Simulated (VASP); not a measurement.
Input:

```xyz
4
Lattice="1.8700 -5.5283 0.0000 1.8700 5.5283 0.0000 0.0000 0.0000 3.9174" Properties=species:S:1:pos:R:3 pbc="T T T"
Ag     1.8700     1.1393     2.9381
Ag     1.8700    -1.1393     0.9794
Cl     1.8700    -4.0385     0.9794
Cl     1.8700     4.0385     2.9381
```

Calculation: r2SCAN meta-GGA, VASP's PBE PAW potentials (set 64) (plane waves; VASP). Run with 400 eV cut-off, 7×7×6 Γ-centred mesh, tetrahedra with Blöchl corrections, potentials Ag Cl.

The cores are frozen, which limits the accuracy of field gradients.

Give the principal components of the electric field gradient (V/Å²) and the asymmetry η at each nucleus.

```json
[
 {"atom": "Ag1", "Vxx": "-28.0", "Vyy": "-23.2", "Vzz": "51.2", "η": "0.09"},
 {"atom": "Ag2", "Vxx": "-28.0", "Vyy": "-23.2", "Vzz": "51.2", "η": "0.09"},
 {"atom": "Cl3", "Vxx": "31.6", "Vyy": "16.8", "Vzz": "-48.4", "η": "0.30"},
 {"atom": "Cl4", "Vxx": "31.6", "Vyy": "16.8", "Vzz": "-48.4", "η": "0.30"}
]
```

The structure comes from a computed database's AgCl entry (Cmcm); how it stands against other phases isn't given here. It was relaxed first.
